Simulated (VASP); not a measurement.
OSZICAR of a VASP run on SSi215:

File OSZICAR:
```
       N       E                     dE             d eps       ncg     rms          rms(c)
DAV:   1     0.387474825451E+04    0.38747E+04   -0.32269E+05  2184   0.113E+03
DAV:   2    -0.681559908681E+03   -0.45563E+04   -0.43023E+04  2796   0.207E+02
DAV:   3    -0.117629401502E+04   -0.49473E+03   -0.48326E+03  2676   0.614E+01
DAV:   4    -0.119089185784E+04   -0.14598E+02   -0.14491E+02  2592   0.128E+01
DAV:   5    -0.119130676470E+04   -0.41491E+00   -0.41419E+00  2616   0.228E+00    0.501E+01
RMM:   6    -0.117772166464E+04    0.13585E+02   -0.85503E+00  2190   0.238E+00    0.310E+01
RMM:   7    -0.117191328566E+04    0.58084E+01   -0.21256E+01  2233   0.389E+00    0.446E+00
RMM:   8    -0.117196480559E+04   -0.51520E-01   -0.21037E+00  2251   0.148E+00    0.298E+00
RMM:   9    -0.117202881727E+04   -0.64012E-01   -0.46009E-01  2190   0.668E-01    0.120E+00
RMM:  10    -0.117204331835E+04   -0.14501E-01   -0.81870E-02  2233   0.301E-01    0.772E-01
RMM:  11    -0.117205942124E+04   -0.16103E-01   -0.60866E-02  2205   0.240E-01    0.381E-01
RMM:  12    -0.117205782490E+04    0.15963E-02   -0.10805E-02  2255   0.117E-01    0.235E-01
RMM:  13    -0.117205815071E+04   -0.32581E-03   -0.33692E-03  2230   0.601E-02    0.195E-01
RMM:  14    -0.117205857663E+04   -0.42592E-03   -0.91225E-04  2231   0.345E-02    0.744E-02
RMM:  15    -0.117205853918E+04    0.37450E-04   -0.27231E-04  2210   0.176E-02    0.798E-02
RMM:  16    -0.117205855742E+04   -0.18237E-04   -0.79204E-05  1910   0.938E-03    0.443E-02
RMM:  17    -0.117205855754E+04   -0.12211E-06   -0.17320E-05  1365   0.483E-03
   1 F= -.11720586E+04 E0= -.11720586E+04  d E =-.117206E+04  mag=     1.0000
       N       E                     dE             d eps       ncg     rms          rms(c)
DAV:   1    -0.117226447587E+04   -0.20592E+00   -0.38925E+00  2436   0.190E+00    0.153E+00
RMM:   2    -0.117228835608E+04   -0.23880E-01   -0.36722E-01  2184   0.571E-01    0.836E-01
RMM:   3    -0.117229328959E+04   -0.49335E-02   -0.62089E-02  2230   0.267E-01    0.638E-01
RMM:   4    -0.117229347744E+04   -0.18785E-03   -0.11523E-02  2419   0.118E-01    0.400E-01
RMM:   5    -0.117229346012E+04    0.17328E-04   -0.32221E-03  2210   0.542E-02    0.764E-02
RMM:   6    -0.117229339060E+04    0.69511E-04   -0.76526E-04  2217   0.283E-02    0.516E-02
RMM:   7    -0.117229341086E+04   -0.20251E-04   -0.25369E-04  2094   0.143E-02    0.285E-02
RMM:   8    -0.117229340685E+04    0.40036E-05   -0.32160E-05  1473   0.601E-03
   2 F= -.11722934E+04 E0= -.11722934E+04  d E =-.234849E+00  mag=     1.0000
       N       E                     dE             d eps       ncg     rms          rms(c)
DAV:   1    -0.117230695742E+04   -0.13547E-01   -0.44033E-01  2508   0.642E-01    0.509E-01
RMM:   2    -0.117230949949E+04   -0.25421E-02   -0.41062E-02  2184   0.192E-01    0.276E-01
RMM:   3    -0.117231008299E+04   -0.58349E-03   -0.71900E-03  2236   0.908E-02    0.215E-01
RMM:   4    -0.117231009884E+04   -0.15849E-04   -0.12823E-03  2407   0.401E-02    0.132E-01
RMM:   5    -0.117231009829E+04    0.54482E-06   -0.39846E-04  2131   0.188E-02    0.261E-02
RMM:   6    -0.117231008724E+04    0.11050E-04   -0.93777E-05  1838   0.977E-03    0.157E-02
RMM:   7    -0.117231009021E+04   -0.29634E-05   -0.30400E-05  1445   0.498E-03
   3 F= -.11723101E+04 E0= -.11723101E+04  d E =-.251533E+00  mag=     1.0000
       N       E                     dE             d eps       ncg     rms          rms(c)
DAV:   1    -0.117234582224E+04   -0.35735E-01   -0.74627E-01  2376   0.838E-01    0.552E-01
RMM:   2    -0.117235033393E+04   -0.45117E-02   -0.64234E-02  2184   0.257E-01    0.292E-01
RMM:   3    -0.117235116908E+04   -0.83515E-03   -0.10576E-02  2221   0.119E-01    0.234E-01
RMM:   4    -0.117235115244E+04    0.16641E-04   -0.18367E-03  2270   0.522E-02    0.129E-01
RMM:   5    -0.117235120767E+04   -0.55229E-04   -0.39469E-04  2289   0.227E-02    0.332E-02
RMM:   6    -0.117235118831E+04    0.19354E-04   -0.17391E-04  1913   0.114E-02    0.279E-02
RMM:   7    -0.117235119285E+04   -0.45365E-05   -0.38640E-05  1541   0.599E-03
   4 F= -.11723512E+04 E0= -.11723512E+04  d E =-.411026E-01  mag=     1.0000
       N       E                     dE             d eps       ncg     rms          rms(c)
DAV:   1    -0.117235703173E+04   -0.58434E-02   -0.36209E-01  2400   0.582E-01    0.383E-01
RMM:   2    -0.117235917637E+04   -0.21446E-02   -0.30666E-02  2184   0.178E-01    0.202E-01
RMM:   3    -0.117235958301E+04   -0.40665E-03   -0.50941E-03  2220   0.825E-02    0.161E-01
RMM:   4    -0.117235957734E+04    0.56694E-05   -0.87759E-04  2292   0.363E-02    0.908E-02
RMM:   5    -0.117235960331E+04   -0.25971E-04   -0.19172E-04  2146   0.158E-02    0.223E-02
RMM:   6    -0.117235959420E+04    0.91181E-05   -0.78230E-05  1684   0.814E-03
   5 F= -.11723596E+04 E0= -.11723596E+04  d E =-.495040E-01  mag=     1.0000
       N       E                     dE             d eps       ncg     rms          rms(c)
DAV:   1    -0.117236575867E+04   -0.61554E-02   -0.19471E-01  2376   0.450E-01    0.255E-01
RMM:   2    -0.117236684057E+04   -0.10819E-02   -0.13882E-02  2184   0.132E-01    0.119E-01
RMM:   3    -0.117236703091E+04   -0.19034E-03   -0.24407E-03  2230   0.609E-02    0.866E-02
RMM:   4    -0.117236704054E+04   -0.96343E-05   -0.42691E-04  2312   0.269E-02    0.507E-02
RMM:   5    -0.117236704715E+04   -0.66091E-05   -0.78203E-05  1954   0.112E-02
   6 F= -.11723670E+04 E0= -.11723670E+04  d E =-.745296E-02  mag=     1.0000
       N       E                     dE             d eps       ncg     rms          rms(c)
DAV:   1    -0.117236740253E+04   -0.36199E-03   -0.19947E-02  2544   0.144E-01    0.842E-02
RMM:   2    -0.117236752706E+04   -0.12453E-03   -0.15485E-03  2184   0.435E-02    0.418E-02
RMM:   3    -0.117236755028E+04   -0.23221E-04   -0.27155E-04  2232   0.202E-02    0.321E-02
RMM:   4    -0.117236755086E+04   -0.58386E-06   -0.45946E-05  1643   0.900E-03
   7 F= -.11723676E+04 E0= -.11723676E+04  d E =-.795667E-02  mag=     1.0000
       N       E                     dE             d eps       ncg     rms          rms(c)
DAV:   1    -0.117236960939E+04   -0.20591E-02   -0.59947E-02  2376   0.253E-01    0.127E-01
RMM:   2    -0.117236991195E+04   -0.30256E-03   -0.35139E-03  2184   0.707E-02    0.517E-02
RMM:   3    -0.117236996061E+04   -0.48660E-04   -0.63020E-04  2224   0.328E-02    0.314E-02
RMM:   4    -0.117236996345E+04   -0.28413E-05   -0.10866E-04  2206   0.146E-02    0.115E-02
RMM:   5    -0.117236996540E+04   -0.19542E-05   -0.22313E-05  1403   0.641E-03
   8 F= -.11723700E+04 E0= -.11723700E+04  d E =-.241454E-02  mag=     1.0000
       N       E                     dE             d eps       ncg     rms          rms(c)
DAV:   1    -0.117237025753E+04   -0.29408E-03   -0.25789E-02  2400   0.166E-01    0.825E-02
RMM:   2    -0.117237039343E+04   -0.13590E-03   -0.15362E-03  2184   0.468E-02    0.340E-02
RMM:   3    -0.117237041548E+04   -0.22044E-04   -0.27603E-04  2226   0.218E-02    0.211E-02
RMM:   4    -0.117237041674E+04   -0.12603E-05   -0.47731E-05  1766   0.979E-03
   9 F= -.11723704E+04 E0= -.11723704E+04  d E =-.286587E-02  mag=     1.0000
       N       E                     dE             d eps       ncg     rms          rms(c)
DAV:   1    -0.117237126403E+04   -0.84855E-03   -0.44504E-02  2376   0.219E-01    0.107E-01
RMM:   2    -0.117237148381E+04   -0.21978E-03   -0.24859E-03  2184   0.601E-02    0.418E-02
RMM:   3    -0.117237152082E+04   -0.37012E-04   -0.46899E-04  2245   0.280E-02    0.244E-02
RMM:   4    -0.117237152264E+04   -0.18189E-05   -0.73136E-05  2121   0.123E-02
  10 F= -.11723715E+04 E0= -.11723715E+04  d E =-.110590E-02  mag=     1.0000
```

Q: Which electronic solver shows in the log?

A: It is blocked Davidson (ALGO = Normal, or the opening steps of other solvers) and then RMM-DIIS (ALGO = Fast or VeryFast). The INCAR had ALGO = Fast.

Q: How was spin treated?

A: Collinear spin (ISPIN = 2): the summary line carries one mag value, 1.00 μB in the cell.

Q: Can the final energy be trusted as converged?

A: The calculation finished and met its thresholds. It stopped with EDIFF = 1E-5, NELM = 100, NSW = 50 and EDIFFG = -0.03 after 10 ionic steps (PBE GGA, plane waves, VASP's PBE PAW potentials (set 64)). The cell is charged, with a uniform compensating background. The supercell is sampled at Γ alone, which is coarse: total energies, pressure and levels can be off, energies of defects by several tenths of an eV.

The cell is a supercell with a defect, built from Si (diamond): S_Si, charge +1. The total moment is imposed (NUPDOWN), so this need not be the lowest spin state.
